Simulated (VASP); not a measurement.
A convergence study with VASP on ZrS₂ (atoms displaced from the space group 164 structure): a few settings are varied, all else stays as given below, so the limit is that of these other settings. The cell's lengths are 1 % over those of the tabulated start and one atom is moved, so it is off equilibrium.

```
CELL_PARAMETERS angstrom
      1.84830    -3.20135     0.00000
      1.84830     3.20135     0.00000
      0.00000     0.00000     5.87820
ATOMIC_POSITIONS crystal
  Zr 0.00000 0.00000 0.00000
  S  0.33333 0.66667 0.25000
  S  0.68306 0.34973 0.75000
```

These are PBE GGA, VASP's PBE PAW potentials (set 64) (plane waves; VASP 6.6.1) values and carry that method's errors. The last row used: 550 eV cut-off, 6×6×3 Γ-centred mesh, Gaussian smearing of 0.050 eV, potentials Zr_sv S.

```csv
setting,E (eV/atom),pressure (GPa),largest force (eV/Å),electronic steps
"ALGO = Normal, EDIFF = 1E-2",-7.1271,-1.15,0.332,8
"ALGO = Normal, EDIFF = 1E-3",-7.1276,-1.07,0.409,10
"ALGO = Normal, EDIFF = 1E-4",-7.1276,-1.12,0.414,11
"ALGO = Normal, EDIFF = 1E-5",-7.1276,-1.17,0.415,13
"ALGO = Normal, EDIFF = 1E-6",-7.1276,-1.17,0.416,13
"ALGO = Normal, EDIFF = 1E-7",-7.1276,-1.16,0.416,16
"ALGO = Normal, EDIFF = 1E-8",-7.1276,-1.16,0.416,17
"ALGO = Normal, EDIFF = 1E-9",-7.1276,-1.16,0.416,18
"ALGO = Fast, EDIFF = 1E-2",-7.1263,-1.53,0.394,10
"ALGO = Fast, EDIFF = 1E-3",-7.1276,-1.05,0.416,14
"ALGO = Fast, EDIFF = 1E-4",-7.1276,-1.23,0.415,15
"ALGO = Fast, EDIFF = 1E-5",-7.1276,-1.15,0.416,18
"ALGO = Fast, EDIFF = 1E-6",-7.1276,-1.16,0.416,21
"ALGO = Fast, EDIFF = 1E-7",-7.1276,-1.17,0.416,23
"ALGO = Fast, EDIFF = 1E-8",-7.1276,-1.17,0.416,27
"ALGO = All, EDIFF = 1E-3",-7.1275,-1.24,0.422,16
"ALGO = All, EDIFF = 1E-4",-7.1276,-1.19,0.405,18
"ALGO = All, EDIFF = 1E-5",-7.1276,-1.16,0.420,22
"ALGO = All, EDIFF = 1E-6",-7.1276,-1.17,0.415,26
"ALGO = All, EDIFF = 1E-7",-7.1276,-1.17,0.415,32
"ALGO = All, EDIFF = 1E-8",-7.1276,-1.16,0.416,39
"ALGO = All, EDIFF = 1E-9",-7.1276,-1.16,0.416,48
```

Left out are rungs that failed or repeat a setting and relaxations that didn't move; long series are thinned to 24 rows.

The compound is ZrS2 in the 1T layered structure. The cell was not relaxed at this level, it is distorted from the ideal structure.
